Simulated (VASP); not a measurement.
**Li2S in VASP: one cell, several levels of theory**

Aim: gap, levels, forces and stress of Li2S (antifluorite), under -5.0 % equal strain in all directions at fixed geometry. Runs: PBE, r2SCAN.

The runs shown are made with VASP 6.6.1. PAW datasets, plane waves. Spin-unpolarised throughout; all numbers are computed.

## (1) The system as given

The cell comes from an earlier relaxation with r2SCAN in another program.

Space group Fm-3m (No. 225), cubic; conventional cell a = 5.406 Å, 13.17 Å³ an atom. Near S stand 8 Li at 2.34 Å; near Li stand 4 S at 2.34 Å.

As a file:

Space group Fm-3m (No. 225). a = 5.406 Å, b = 5.406 Å, c = 5.406 Å, α = 90.00°, β = 90.00°, γ = 90.00°
```json
{"atom": "S", "site": "4a", "symmetry": "m-3m", "x": "0.0000", "y": "0.0000", "z": "0.0000"}
{"atom": "Li", "site": "8c", "symmetry": "-43m", "x": "0.2500", "y": "0.7500", "z": "0.7500"}
```

## (2) PBE at this geometry

Contents of INCAR:

```
ENCUT = 520.000000
SIGMA = 0.020000
EDIFF = 1.00e-07
GGA = PE
PREC = Accurate
IBRION = -1
ISIF = 2
ISMEAR = -1
NBANDS = 13
NELM = 120
NSW = 0
LASPH = .TRUE.
LCHARG = .TRUE.
LELF = .TRUE.
LWAVE = .FALSE.
LREAL = .FALSE.
```

Contents of KPOINTS:

```
KPOINTS created by Atomic Simulation Environment
0
Gamma
8 8 8
0 0 0
```

Contents of KPOINTS_OPT:

```
special points
7
Reciprocal
0.0000000000 0.0000000000 0.0000000000 1
0.5000000000 0.0000000000 0.5000000000 1
0.6250000000 0.2500000000 0.6250000000 1
0.3750000000 0.3750000000 0.7500000000 1
0.5000000000 0.5000000000 0.5000000000 1
0.5000000000 0.2500000000 0.7500000000 1
0.0000000000 0.5000000000 0.5000000000 1
```

Contents of POSCAR:

```
S  Li
 1.0000000000000000
     0.0000000000000000    2.7030295057000000    2.7030295057000000
     2.7030295057000000    0.0000000000000000    2.7030295057000000
     2.7030295057000000    2.7030295057000000    0.0000000000000000
 S   Li
   1   2
Cartesian
  0.0000000000000000  0.0000000000000000  0.0000000000000000
  1.3515147528500000  1.3515147528500000  1.3515147528500000
  4.0545442585500000  4.0545442585500000  4.0545442585500000
```

The run uses the recommended PBE PAW datasets (12 valence electrons a neutral cell).

Run with:

```bash
> mpirun -np 1 vasp_std
```

Standard output, without the iteration lines:

```text
POSCAR found type information on POSCAR S Li
 POSCAR found :  2 types and       3 ions
 LDA part: xc-table for (Slater+PW92), standard interpolation
 POSCAR, INCAR and KPOINTS ok, starting setup
 FFT: planning ... GRIDC
 FFT: planning ... GRID_SOFT
 FFT: planning ... GRID
 WAVECAR not read
 entering main loop
 Start KPOINTS_OPT (optional k-point list driver)
k-point batch [1-7\7]
```

OSZICAR:

```text
N       E                     dE             d eps       ncg     rms          rms(c)
DAV:   1     0.448650393395E+02    0.44865E+02   -0.54754E+03   754   0.928E+02
DAV:   2    -0.497529248831E+01   -0.49840E+02   -0.47616E+02   938   0.192E+02
DAV:   3    -0.120005369357E+02   -0.70252E+01   -0.69723E+01  1426   0.475E+01
DAV:   4    -0.121155327929E+02   -0.11500E+00   -0.11496E+00   998   0.916E+00
DAV:   5    -0.121176865558E+02   -0.21538E-02   -0.21537E-02  1225   0.972E-01    0.429E+00
DAV:   6    -0.118337279488E+02    0.28396E+00   -0.43458E-01   898   0.275E+00    0.331E+00
DAV:   7    -0.118144356359E+02    0.19292E-01   -0.14342E-01  1088   0.173E+00    0.199E+00
DAV:   8    -0.118234002499E+02   -0.89646E-02   -0.24036E-02   959   0.880E-01    0.741E-01
DAV:   9    -0.118230120101E+02    0.38824E-03   -0.76595E-04  1022   0.159E-01    0.416E-01
DAV:  10    -0.118231332779E+02   -0.12127E-03   -0.77850E-04   859   0.144E-01    0.212E-01
DAV:  11    -0.118231261628E+02    0.71151E-05   -0.37506E-05  1084   0.430E-02    0.747E-02
DAV:  12    -0.118231284562E+02   -0.22934E-05   -0.15858E-06   927   0.962E-03    0.444E-02
DAV:  13    -0.118231295169E+02   -0.10607E-05   -0.38570E-06   971   0.996E-03    0.676E-03
DAV:  14    -0.118231293923E+02    0.12452E-06   -0.14863E-07   895   0.345E-03    0.434E-03
DAV:  15    -0.118231293267E+02    0.65675E-07   -0.13735E-08   542   0.111E-03
   1 F= -.11823129E+02 E0= -.11823129E+02  d E =-.836994E-12
       N       E                     dE             ncg
DAV:   1    -0.657468698220E+03   -0.35275E+04      182
DAV:   2    -0.102655095471E+04   -0.36908E+03      227
DAV:   3    -0.107837248914E+04   -0.51822E+02      359
DAV:   4    -0.107919010530E+04   -0.81762E+00      240
DAV:   5    -0.107920738590E+04   -0.17281E-01      280
DAV:   6    -0.107920756160E+04   -0.17570E-03      241
DAV:   7    -0.107920756830E+04   -0.66974E-05      308
DAV:   8    -0.107920756848E+04   -0.18617E-06      236
DAV:   9    -0.107920756849E+04   -0.59251E-08      229
```

The lines after F= are the extra pass for the points of KPOINTS_OPT, at fixed density; their E is not a total energy.

Parts of OUTCAR:

```text
k-points           NKPTS =     29   k-points in BZ     NKDIM =     29   number of bands    NBANDS=     13

   NELECT =      12.0000    total number of electrons

   dimension x,y,z NGX =    28 NGY =   28 NGZ =   28
   dimension x,y,z NGXF=    56 NGYF=   56 NGZF=   56

  energy-cutoff  :      520.00
  volume of cell :       39.50
      direct lattice vectors                 reciprocal lattice vectors
     0.000000000  2.703029506  2.703029506    -0.184977633  0.184977633  0.184977633
     2.703029506  0.000000000  2.703029506     0.184977633 -0.184977633  0.184977633
     2.703029506  2.703029506  0.000000000     0.184977633  0.184977633 -0.184977633

 k-points in reciprocal lattice and weights: KPOINTS created by Atomic Simulation Env
   0.00000000  0.00000000  0.00000000       0.002
   0.12500000  0.00000000  0.00000000       0.016
   0.25000000  0.00000000  0.00000000       0.016
   0.37500000  0.00000000  0.00000000       0.016
   0.50000000  0.00000000  0.00000000       0.008
   0.12500000  0.12500000  0.00000000       0.012
   0.25000000  0.12500000  0.00000000       0.047
   0.37500000  0.12500000  0.00000000       0.047
[... 21 more k-points ...]

 E-fermi :   2.9828

 k-point     1 :       0.0000    0.0000    0.0000
  band No.  band energies     occupation
      1     -41.4123      2.00000
      2     -41.3344      2.00000
      3      -8.9527      2.00000
      4       2.5300      2.00000
      5       2.5300      2.00000
      6       2.5300      2.00000
      7       7.6696      0.00000
      8       8.7929      0.00000
      9       8.7929      0.00000
     10       8.7929      0.00000
     11      14.1074      0.00000
     12      14.1074      0.00000
     13      15.7548      0.00000

 k-point     2 :       0.1250    0.0000    0.0000
  band No.  band energies     occupation
      1     -41.4090      2.00000
      2     -41.3370      2.00000
      3      -8.8811      2.00000
      4       1.8230      2.00000
      5       2.4169      2.00000
      6       2.4169      2.00000
      7       8.0713      0.00000
      8       9.0700      0.00000
      9       9.0700      0.00000
     10       9.3131      0.00000
     11      13.1195      0.00000
     12      13.1195      0.00000
     13      15.9932      0.00000

 k-point     3 :       0.2500    0.0000    0.0000
  band No.  band energies     occupation
      1     -41.3999      2.00000
      2     -41.3449      2.00000
      3      -8.6944      2.00000
      4       0.5288      2.00000
      5       2.1773      2.00000
      6       2.1773      2.00000
      7       8.6464      0.00000
      8       9.4308      0.00000
      9       9.4308      0.00000
     10      10.5064      0.00000
     11      12.7663      0.00000
     12      12.7663      0.00000
     13      16.6790      0.00000

 k-point     4 :       0.3750    0.0000    0.0000
  band No.  band energies     occupation
      1     -41.3866      2.00000
      2     -41.3568      2.00000
      3      -8.4833      2.00000
      4      -0.5063      2.00000
      5       1.9729      2.00000
      6       1.9729      2.00000
      7       9.1769      0.00000
      8       9.2858      0.00000
      9       9.2858      0.00000
     10      11.4248      0.00000
     11      14.0388      0.00000
     12      14.0388      0.00000
     13      17.4492      0.00000

 k-point     5 :       0.5000    0.0000    0.0000
  band No.  band energies     occupation
      1     -41.3715      2.00000
      2     -41.3713      2.00000
      3      -8.3870      2.00000
      4      -0.8964      2.00000
      5       1.8962      2.00000
      6       1.8962      2.00000
      7       9.1450      0.00000
      8       9.1450      0.00000
      9       9.4188      0.00000
     10      11.7332      0.00000
     11      16.1760      0.00000
     12      16.1760      0.00000
     13      16.4772      0.00000

 k-point     6 :       0.1250    0.1250    0.0000
  band No.  band energies     occupation
      1     -41.4081      2.00000
      2     -41.3377      2.00000
      3      -8.8577      2.00000
      4       1.9850      2.00000
      5       2.1803      2.00000
      6       2.1803      2.00000
      7       8.1707      0.00000
      8       8.9630      0.00000
      9       9.4148      0.00000
     10       9.4148      0.00000
     11      12.1684      0.00000
     12      14.3845      0.00000
     13      16.3514      0.00000

[... the tables of k-points 7 to 29 left out ...]

  Total        2.2015143      2.2015143      2.2015143     -0.0000000     -0.0000000      0.0000000
  in kB       89.2996460     89.2996460     89.2996460     -0.0000000     -0.0000000      0.0000000
  external PRESSURE =      89.2996460 kB  Pullay stress =       0.0000000 kB

 POSITION                                       TOTAL-FORCE (eV/Angst)
 -----------------------------------------------------------------------------------
      0.00000      0.00000      0.00000         0.000000      0.000000      0.000000
      1.35151      1.35151      1.35151         0.000000     -0.000000     -0.000000
      4.05454      4.05454      4.05454        -0.000000      0.000000      0.000000
 -----------------------------------------------------------------------------------
    total drift:                                0.000000      0.000000      0.000000

  FREE ENERGIE OF THE ION-ELECTRON SYSTEM (eV)
  ---------------------------------------------------
  free  energy   TOTEN  =       -11.8231293267 eV

  energy  without entropy=      -11.8231293267  energy(sigma->0) =      -11.82312933
```

Run time: 14 s. Hardware: 1 MPI rank of Intel Xeon Platinum 8488C, shared host; peak memory 0.16 GiB.

The levels at the points of KPOINTS_OPT are read from vasprun.xml.

Band energies at the special points (eV, zero at the top of v, the last band that the electrons fill by count):

```tsv
point	v−1	v	c	c+1
Γ	0.00	0.00	5.14	6.26
X	-1.77	-1.77	3.24	7.52
U	-2.30	-1.44	4.65	8.63
K	-2.30	-1.44	4.65	8.63
L	-0.63	-0.63	6.62	6.62
W	-2.17	-2.17	5.67	7.82
```

The PBE gap is 3.24 eV and indirect (Γ to X), with 5.01 eV as the least direct one. The pressure is 8.93 GPa; the forces vanish within 0.01 eV/Å.

Axes a, b and c in the maps are those of this run's conventional cell (a, b, c = 5.406, 5.406, 5.406 Å).

Density in a lattice plane of the grid's cell (edges 5.41 and 5.41 Å, at 0.250 of the third edge), which holds Li.

Ten even steps from '0' (0.08 e/Å³) to '9' (10.92 e/Å³):
```
000000000000000000000000
000000000000000000000000
000000000000000000000000
000003530000000003530000
000016961000000016961000
000003530000000003530000
000000000000000000000000
000000000000000000000000
000000000000000000000000
000000000000000000000000
000000000000000000000000
000000000000000000000000
000000000000000000000000
000003530000000003530000
000016961000000016961000
000003530000000003530000
000000000000000000000000
000000000000000000000000
000000000000000000000000
000000000000000000000000
```
Columns run along the first of these edges and rows up along the second, over one cell in 24 and 20 even steps from the bottom left corner. Atoms in the plane (fractional): Li at (0.25, 0.25), Li at (0.75, 0.75), Li at (0.25, 0.75), Li at (0.75, 0.25).

ELF in the same plane.

Values, 12 rows by 12 columns:
```
0.64 0.52 0.14 0.03 0.14 0.52 0.64 0.52 0.14 0.03 0.14 0.52
0.31 0.14 0.07 0.54 0.08 0.14 0.31 0.14 0.07 0.54 0.08 0.14
0.10 0.03 0.54 0.91 0.54 0.03 0.11 0.03 0.54 0.91 0.54 0.03
0.31 0.14 0.08 0.54 0.07 0.14 0.31 0.14 0.08 0.54 0.07 0.14
0.64 0.52 0.14 0.03 0.14 0.52 0.64 0.52 0.14 0.03 0.14 0.52
0.71 0.64 0.31 0.10 0.31 0.64 0.71 0.64 0.31 0.11 0.31 0.64
0.64 0.52 0.14 0.03 0.14 0.52 0.64 0.52 0.14 0.03 0.14 0.52
0.31 0.14 0.07 0.54 0.08 0.14 0.31 0.14 0.07 0.54 0.08 0.14
0.11 0.03 0.54 0.91 0.54 0.03 0.10 0.03 0.54 0.91 0.54 0.03
0.31 0.14 0.08 0.54 0.07 0.14 0.31 0.14 0.08 0.54 0.07 0.14
0.64 0.52 0.14 0.03 0.14 0.52 0.64 0.52 0.14 0.03 0.14 0.52
0.71 0.64 0.31 0.11 0.31 0.64 0.71 0.64 0.31 0.10 0.31 0.64
```
Columns run along the first of these edges and rows up along the second, over one cell in 12 and 12 even steps from the bottom left corner. Atoms in the plane (fractional): Li at (0.25, 0.25), Li at (0.75, 0.75), Li at (0.25, 0.75), Li at (0.75, 0.25).

Both are smooth fields of the valence electrons: close to the nuclei they are not physical.

Maxima of ELF outside the ion cores: 0.87 in the shell around S, 0.9 Å from S.

## (3) Single point with r2SCAN

Contents of INCAR:

```
ENCUT = 520.000000
SIGMA = 0.010000
EDIFF = 1.00e-07
ALGO = Normal
METAGGA = R2SCAN
PREC = Accurate
IBRION = -1
ISIF = 2
ISMEAR = 0
NBANDS = 13
NELM = 120
NSW = 0
LASPH = .TRUE.
LCHARG = .FALSE.
LWAVE = .FALSE.
LREAL = .FALSE.
```

KPOINTS is that of step 2.

KPOINTS_OPT is that of step 2.

POSCAR is that of step 2.

Run with:

```bash
> mpirun -np 1 vasp_std
```

Printed to the terminal (iteration lines stand in OSZICAR):

```text
POSCAR found type information on POSCAR S Li
 POSCAR found :  2 types and       3 ions
 -----------------------------------------------------------------------------
|                                                                             |
|                                                                             |
|     You enforced a specific xc type in the INCAR file but a different       |
|     I HOPE YOU KNOW WHAT YOU ARE DOING!                                     |
|                                                                             |
 -----------------------------------------------------------------------------

 LDA part: xc-table for (None), standard interpolation
 POSCAR, INCAR and KPOINTS ok, starting setup
 FFT: planning ... GRIDC
 FFT: planning ... GRID_SOFT
 FFT: planning ... GRID
 WAVECAR not read
 entering main loop
 Start KPOINTS_OPT (optional k-point list driver)
k-point batch [1-7\7]
```

OSZICAR (excerpt; [...] marks lines left out):

```text
N       E                     dE             d eps       ncg     rms          rms(c)
DAV:   1     0.397916627356E+02    0.39792E+02   -0.56391E+03   754   0.955E+02
DAV:   2    -0.116467768641E+02   -0.51438E+02   -0.49048E+02   933   0.200E+02
DAV:   3    -0.191683004908E+02   -0.75215E+01   -0.74603E+01  1426   0.501E+01
DAV:   4    -0.192949460271E+02   -0.12665E+00   -0.12659E+00  1003   0.990E+00
DAV:   5    -0.192972672097E+02   -0.23212E-02   -0.23211E-02  1207   0.105E+00    0.450E+00
DAV:   6    -0.172060169707E+02    0.20913E+01   -0.68995E-01  1032   0.601E+00    0.445E+00
DAV:   7    -0.172196090129E+02   -0.13592E-01   -0.22793E-01   883   0.253E+00    0.214E+00
DAV:   8    -0.172248425743E+02   -0.52336E-02   -0.23398E-02  1013   0.102E+00    0.659E-01
DAV:   9    -0.172250060116E+02   -0.16344E-03   -0.36443E-03   839   0.494E-01    0.402E-01
DAV:  10    -0.172249068116E+02    0.99200E-04   -0.33397E-04  1159   0.132E-01    0.281E-01
[... 11 lines left out ...]
   1 F= -.17224364E+02 E0= -.17224364E+02  d E =0.000000E+00
       N       E                     dE             ncg
DAV:   1    -0.705691110361E+03   -0.35758E+04      182
DAV:   2    -0.109285726967E+04   -0.38717E+03      227
DAV:   3    -0.114751663934E+04   -0.54659E+02      364
DAV:   4    -0.114837229638E+04   -0.85566E+00      230
DAV:   5    -0.114839003900E+04   -0.17743E-01      285
DAV:   6    -0.114839021760E+04   -0.17860E-03      228
DAV:   7    -0.114839022503E+04   -0.74265E-05      298
DAV:   8    -0.114839022520E+04   -0.17311E-06      232
DAV:   9    -0.114839022521E+04   -0.59108E-08      253
```

OUTCAR, selected sections:

```text
k-points           NKPTS =     29   k-points in BZ     NKDIM =     29   number of bands    NBANDS=     13

   NELECT =      12.0000    total number of electrons

   dimension x,y,z NGX =    28 NGY =   28 NGZ =   28
   dimension x,y,z NGXF=    56 NGYF=   56 NGZF=   56

  energy-cutoff  :      520.00
  volume of cell :       39.50
      direct lattice vectors                 reciprocal lattice vectors
     0.000000000  2.703029506  2.703029506    -0.184977633  0.184977633  0.184977633
     2.703029506  0.000000000  2.703029506     0.184977633 -0.184977633  0.184977633
     2.703029506  2.703029506  0.000000000     0.184977633  0.184977633 -0.184977633

 k-points in reciprocal lattice and weights: KPOINTS created by Atomic Simulation Env
   0.00000000  0.00000000  0.00000000       0.002
   0.12500000  0.00000000  0.00000000       0.016
   0.25000000  0.00000000  0.00000000       0.016
   0.37500000  0.00000000  0.00000000       0.016
   0.50000000  0.00000000  0.00000000       0.008
   0.12500000  0.12500000  0.00000000       0.012
   0.25000000  0.12500000  0.00000000       0.047
   0.37500000  0.12500000  0.00000000       0.047
[... 21 more k-points ...]

 E-fermi :   2.4492

 k-point     1 :       0.0000    0.0000    0.0000
  band No.  band energies     occupation
      1     -43.0574      2.00000
      2     -42.9812      2.00000
      3      -9.7159      2.00000
      4       2.2407      2.00000
      5       2.2407      2.00000
      6       2.2407      2.00000
      7       8.1518      0.00000
      8       9.1745      0.00000
      9       9.1745      0.00000
     10       9.1747      0.00000
     11      14.4011      0.00000
     12      14.4011      0.00000
     13      16.5080      0.00000

 k-point     2 :       0.1250    0.0000    0.0000
  band No.  band energies     occupation
      1     -43.0541      2.00000
      2     -42.9837      2.00000
      3      -9.6422      2.00000
      4       1.5451      2.00000
      5       2.1289      2.00000
      6       2.1289      2.00000
      7       8.5440      0.00000
      8       9.4603      0.00000
      9       9.4605      0.00000
     10       9.7137      0.00000
     11      13.4773      0.00000
     12      13.4774      0.00000
     13      16.7364      0.00000

 k-point     3 :       0.2500    0.0000    0.0000
  band No.  band energies     occupation
      1     -43.0451      2.00000
      2     -42.9914      2.00000
      3      -9.4507      2.00000
      4       0.2406      2.00000
      5       1.8895      2.00000
      6       1.8896      2.00000
      7       9.1211      0.00000
      8       9.8121      0.00000
      9       9.8123      0.00000
     10      10.9598      0.00000
     11      13.1608      0.00000
     12      13.1609      0.00000
     13      17.4014      0.00000

 k-point     4 :       0.3750    0.0000    0.0000
  band No.  band energies     occupation
      1     -43.0321      2.00000
      2     -43.0030      2.00000
      3      -9.2351      2.00000
      4      -0.8153      2.00000
      5       1.6831      2.00000
      6       1.6831      2.00000
      7       9.6259      0.00000
      8       9.6260      0.00000
      9       9.6741      0.00000
     10      11.9039      0.00000
     11      14.5336      0.00000
     12      14.5338      0.00000
     13      18.1946      0.00000

 k-point     5 :       0.5000    0.0000    0.0000
  band No.  band energies     occupation
      1     -43.0174      2.00000
      2     -43.0172      2.00000
      3      -9.1369      2.00000
      4      -1.2145      2.00000
      5       1.6052      2.00000
      6       1.6052      2.00000
      7       9.4695      0.00000
      8       9.4696      0.00000
      9       9.9310      0.00000
     10      12.2071      0.00000
     11      16.5793      0.00000
     12      16.5793      0.00000
     13      17.4059      0.00000

 k-point     6 :       0.1250    0.1250    0.0000
  band No.  band energies     occupation
      1     -43.0532      2.00000
      2     -42.9845      2.00000
      3      -9.6182      2.00000
      4       1.7095      2.00000
      5       1.8938      2.00000
      6       1.8939      2.00000
      7       8.6270      0.00000
      8       9.3498      0.00000
      9       9.8179      0.00000
     10       9.8181      0.00000
     11      12.5371      0.00000
     12      14.6902      0.00000
     13      17.1269      0.00000

[... the tables of k-points 7 to 29 left out ...]

  Total        2.0221553      2.0221553      2.0221553      0.0000000      0.0000000      0.0000000
  in kB       82.0243365     82.0243365     82.0243365      0.0000000      0.0000000      0.0000000
  external PRESSURE =      82.0243365 kB  Pullay stress =       0.0000000 kB

 POSITION                                       TOTAL-FORCE (eV/Angst)
 -----------------------------------------------------------------------------------
      0.00000      0.00000      0.00000         0.000000      0.000000     -0.000000
      1.35151      1.35151      1.35151         0.000000      0.000000      0.000000
      4.05454      4.05454      4.05454        -0.000000     -0.000000     -0.000000
 -----------------------------------------------------------------------------------
    total drift:                                0.000000      0.000000      0.000000

  FREE ENERGIE OF THE ION-ELECTRON SYSTEM (eV)
  ---------------------------------------------------
  free  energy   TOTEN  =       -17.2243640381 eV

  energy  without entropy=      -17.2243640381  energy(sigma->0) =      -17.22436404
```

It took 61 s on 1 MPI rank of Intel Xeon Platinum 8488C, shared host; peak memory 0.17 GiB.

The levels at the points of KPOINTS_OPT are read from vasprun.xml.

Near the gap, in eV above the top of the last filled band v; c is the band after it:

```tsv
point	v−1	v	c	c+1
Γ	0.00	0.00	5.91	6.93
X	-1.78	-1.78	3.73	8.23
U	-2.32	-1.44	5.16	9.36
K	-2.32	-1.44	5.16	9.36
L	-0.64	-0.64	7.23	7.23
W	-2.18	-2.18	6.16	8.60
```

Gap with r2SCAN: 3.73 eV, valence top at Γ, conduction bottom at X. Least direct gap: 5.51 eV. The pressure is 8.20 GPa; the forces vanish within 0.01 eV/Å.

## (4) What came out

| level | gap (eV) | pressure (GPa) |
| --- | --- | --- |
| PBE | 3.24 | 8.93 |
| r2SCAN | 3.73 | 8.20 |

What this shows: The gap spans 3.24 eV (PBE) to 3.73 eV (r2SCAN). At this one volume the pressure spans 8.2 GPa (r2SCAN) to 8.9 GPa (PBE): PBE wants the largest cell and r2SCAN the smallest.
